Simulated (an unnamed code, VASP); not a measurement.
# InAsCl2 (honeycomb InAs sheet capped with Cl on both sides) in two plane-wave programs, part 2 of 2

Aim: how closely do two programs agree when they are given the same cell, functional and k mesh? Of the first pair: The structure shown is the start of the unnamed-code relaxation below; VASP solves that cell, so the two are compared at the walk's first step.

VASP 6.6.1 and the unnamed code.

So far: The starting structure; the unnamed code: relaxation, PBE; VASP: single point, PBE, start cell, pair 1.

**3. VASP: single point, PBE, start cell, pair 1 (continued)**

Level of this step: PBE; plane waves and PAW (In_d, As, Cl) (VASP).

Numbers of over 12 decimals in the logs are rounded to 6 here.

From OUTCAR (step 3):

```text
ion  position               nearest neighbor table
   1  0.333  0.667  0.519-   3 2.35   2 2.72   2 2.72   2 2.72
   2  0.667  0.333  0.477-   4 2.20   1 2.72   1 2.72   1 2.72
   3  0.333  0.667  0.648-   1 2.35
   4  0.667  0.333  0.357-   2 2.20

  LATTYP: Found a hexagonal cell.
 ALAT       =     4.5298880000
 C/A-ratio  =     4.0287971800

 Subroutine GETGRP returns: Found  6 space group operations
 (whereof  6 operations were pure point group operations)

The static configuration has the point symmetry C_3v.

 Found      7 irreducible k-points:

   k-points           NKPTS =      7   k-points in BZ     NKDIM =      7   number of bands    NBANDS=     22

   dimension x,y,z NGX =    30 NGY =   30 NGZ =  120
   dimension x,y,z NGXF=    60 NGYF=   60 NGZF=  240

   ENCUT  =  400.0 eV  29.40 Ry    5.42 a.u.   7.39  7.39 29.76*2*pi/ulx,y,z

   NELECT =      32.0000    total number of electrons

 k-points in reciprocal lattice and weights: Automatic mesh
   0.00000000  0.00000000  0.00000000       0.028
   0.16666667  0.00000000  0.00000000       0.167
   0.33333333  0.00000000  0.00000000       0.167
   0.50000000  0.00000000  0.00000000       0.083
   0.16666667  0.16666667  0.00000000       0.167
   0.33333333  0.16666667  0.00000000       0.333
   0.33333333  0.33333333  0.00000000       0.056

 average (electrostatic) potential at core
       1-104.3734       2 -58.3408       3 -97.7491       4 -99.0227

 E-fermi :  -3.4708

 k-point     1 :       0.0000    0.0000    0.0000
  band No.  band energies     occupation
    ...
     12      -6.3152      2.00000
     13      -4.8460      2.00000
     14      -4.8460      2.00000
     15      -3.6982      1.97902
     16      -3.6982      1.97902
     17      -3.2822      0.04497
     18      -1.5106      0.00000
     19       0.8859      0.00000
     20       0.8859      0.00000
     21       1.9958      0.00000
    ...

 k-point     2 :       0.1667    0.0000    0.0000
  band No.  band energies     occupation
    ...
     12      -6.3855      2.00000
     13      -5.0761      2.00000
     14      -4.9119      2.00000
     15      -4.6230      2.00000
     16      -3.8856      1.99950
     17      -2.0054      0.00000
     18      -1.3365      0.00000
     19       0.6999      0.00000
     20       1.5194      0.00000
     21       2.2448      0.00000
    ...

 k-point     3 :       0.3333    0.0000    0.0000
  band No.  band energies     occupation
    ...
     12      -6.5302      2.00000
     13      -5.3869      2.00000
     14      -5.0485      2.00000
     15      -5.0381      2.00000
     16      -4.1499      2.00000
     17      -1.6206      0.00000
     18      -0.9743      0.00000
     19       1.2356      0.00000
     20       2.4014      0.00000
     21       2.7826      0.00000
    ...

  Total       -0.1053937     -0.1053937     -0.0363368     -0.0000000      0.0000000      0.0000000
  in kB       -0.5206633     -0.5206633     -0.1795099     -0.0000000      0.0000000      0.0000000
  external PRESSURE =      -0.4069455 kB  Pullay stress =       0.0000000 kB

  energy-cutoff  :      400.00
  volume of cell :      324.32
      direct lattice vectors                 reciprocal lattice vectors
     4.529888000  0.000000000  0.000000000     0.220756010  0.127453544  0.000000000
    -2.264944000  3.922998000  0.000000000     0.000000000  0.254907089  0.000000000
     0.000000000  0.000000000 18.250000000     0.000000000  0.000000000  0.054794521

 POSITION                                       TOTAL-FORCE (eV/Angst)
 -----------------------------------------------------------------------------------
     -0.00000      2.61533      9.46409         0.000000      0.000000      0.000639
      2.26494      1.30767      8.70914         0.000000      0.000000      0.009918
     -0.00000      2.61533     11.81693        -0.000000     -0.000000      0.000703
      2.26494      1.30767      6.50984        -0.000000      0.000000     -0.011259
 -----------------------------------------------------------------------------------
    total drift:                               -0.000000     -0.000002     -0.000124

  FREE ENERGIE OF THE ION-ELECTRON SYSTEM (eV)
  ---------------------------------------------------
  free  energy   TOTEN  =       -13.0588107672 eV

  energy  without entropy=      -13.0581494351  energy(sigma->0) =      -13.05848010

 total charge
# of ion       s       p       d       tot
------------------------------------------
    1        0.835   0.652   9.902  11.389
    2        1.244   1.422   0.046   2.713
    3        1.606   3.481   0.000   5.087
    4        1.610   3.465   0.000   5.074
--------------------------------------------------
tot          5.294   9.020   9.949  24.263

[... 3 further parts left out ...]
```

**4. Comparison**

Known differences besides the potentials themselves: the data sets hold 42 valence electrons in the unnamed code (on its default PAW (the set named soft_2) files) and 32 in VASP; the cutoff is 420 eV in the unnamed code and 400 eV in VASP. Total energies have different zeros and are not compared.

The largest component of a force difference here is 19 meV/Å. Where the cell holds vacuum, a pressure given here is an average over it and none of the material.

**5. The unnamed code: relaxation, PBE**

This run makes the geometry at which the two programs are then compared.

The structure compared here is the end of the unnamed-code relaxation.

This is the run of step 2 again, met here at its other cell.

**6. VASP: single point, PBE, cell relaxed in part, pair 2**

The same cell, functional, mesh and smearing now go to VASP, with its own data sets.

INCAR

```
SYSTEM = InAsCl2
PREC = Accurate
ENCUT = 500
EDIFF = 1E-06
NELM = 120
ISMEAR = -1
SIGMA = 0.05
LREAL = .FALSE.
ALGO = Normal
GGA = PE
NBANDS = 22
LORBIT = 11
LWAVE = .FALSE.
LCHARG = .FALSE.
ISIF = 2
LASPH = .TRUE.
GGA_COMPAT = .FALSE.
EFERMI = MIDGAP
```

POSCAR

```
InAsCl2
1.0
    4.5252873198     -0.0000002828      0.0000000000
   -2.2626434150      3.9190139198      0.0000000000
    0.0000000000      0.0000000000     18.2500000000
In As Cl
1 1 2
Direct
    0.3333333333      0.6666666667      0.5185322921
    0.6666666667      0.3333333333      0.4772254883
    0.3333333333      0.6666666667      0.6475239826
    0.6666666667      0.3333333333      0.3567182370
```

KPOINTS

```
Automatic mesh
0
Gamma
6 6 1
0 0 0
```

Potentials, in the order of the species: In_d, As and Cl (PBE family, release 64).

Launch:

```
> mpirun -np 1 vasp_std
```

What it wrote:

```text
[... set-up lines as in an earlier step ...]
 entering main loop
       N       E                     dE             d eps       ncg     rms          rms(c)
DAV:   1     0.265133933655E+03    0.26513E+03   -0.11731E+04   316   0.109E+03
DAV:   2     0.229941912626E+02   -0.24214E+03   -0.23436E+03   434   0.253E+02
DAV:   3    -0.123248707345E+02   -0.35319E+02   -0.34800E+02   384   0.109E+02
DAV:   4    -0.136989969419E+02   -0.13741E+01   -0.13692E+01   390   0.302E+01
[...]
DAV:  20    -0.130586948588E+02   -0.26478E-05   -0.58914E-08   268   0.156E-03    0.793E-04
DAV:  21    -0.130586988256E+02   -0.39668E-05   -0.24584E-07   232   0.223E-03    0.615E-04
DAV:  22    -0.130586991873E+02   -0.36170E-06   -0.49279E-08   280   0.125E-03
   1 F= -.13058699E+02 E0= -.13058390E+02  d E =-.617534E-03
```

Hardware: 1 MPI rank of Intel Xeon Platinum 8375C at 2.90GHz (Ice Lake), shared host.

OUTCAR, selected parts (step 6):

```text
  Total       -0.0503036     -0.0503036     -0.0532953      0.0000000      0.0000000      0.0000000
  in kB       -0.2490141     -0.2490141     -0.2638235      0.0000000      0.0000000      0.0000000
  external PRESSURE =      -0.2539506 kB  Pullay stress =       0.0000000 kB

 POSITION                                       TOTAL-FORCE (eV/Angst)
 -----------------------------------------------------------------------------------
      0.00000      2.61268      9.46321        -0.000000     -0.000000      0.027824
      2.26264      1.30634      8.70937        -0.000000      0.000000      0.000909
      0.00000      2.61268     11.81731         0.000000     -0.000000     -0.016466
      2.26264      1.30634      6.51011         0.000000      0.000000     -0.012267
 -----------------------------------------------------------------------------------
    total drift:                                0.000000     -0.000000      0.000727

  FREE ENERGIE OF THE ION-ELECTRON SYSTEM (eV)
  ---------------------------------------------------
  free  energy   TOTEN  =       -13.0586991873 eV

  energy  without entropy=      -13.0580816531  energy(sigma->0) =      -13.05839042

[... 1 part as in an earlier step ...]

[... 2 further parts left out ...]
[key lines of the parts left out:]
E-fermi :  -3.4646
```

**7. Side by side**

What differs besides the data sets and the points named for the pairs above, as far as they apply: the data sets hold 42 valence electrons in the unnamed code (on its default PAW (the set named soft_2) files) and 32 in VASP; the cutoff is 420 eV in the unnamed code and 500 eV in VASP; the unnamed code's pressure holds a Pulay correction, VASP's none. Total energies have different zeros and are not compared.

Compared:

```
              quantity  unnamed  VASP  difference
        pressure (GPa)   -0.01  -0.03       +0.02
gap on the k mesh (eV)   0.423  0.424      -0.002
```

The largest component of a force difference here is 21 meV/Å. A gap on the mesh is an upper bound, since the band edges may lie between its points. Where the cell holds vacuum, a pressure given here is an average over it and none of the material.

**8. Results**

```
r.m.s. force difference (single point, PBE, start cell, pair 1)                   : 7.8 meV/Å
difference in gap on the k mesh (single point, PBE, cell relaxed in part, pair 2) : -0.0016 eV
r.m.s. force difference (single point, PBE, cell relaxed in part, pair 2)         : 7.9 meV/Å
```

What this shows: The r.m.s. force difference is 7.9 meV/Å (single point, PBE, cell relaxed in part, pair 2), within the 12 meV/Å picked in this series as the mark of a large difference. The data sets hold unlike numbers of valence electrons (42 in the unnamed code and 32 in VASP), so part of the differences may come from the potentials. Such differences can come from data sets, numerical settings and the points named under the comparisons, not from the functional's error against experiment.

[Lines on the potential files, build, host, timing and source positions are cut from VASP's logs without a mark.]

[Logs are printed without paths, hosts, clocks, repeated set-up lines and the standing remarks that a program may print on its own settings, such as how far it seeks lower states.]

[Hosts, paths, dates, database ids (printed as entryN), source tags and the programs' standing remarks are cut or masked in the printed files.]

[VASP runs that did not converge can be left out without a line of their own.]
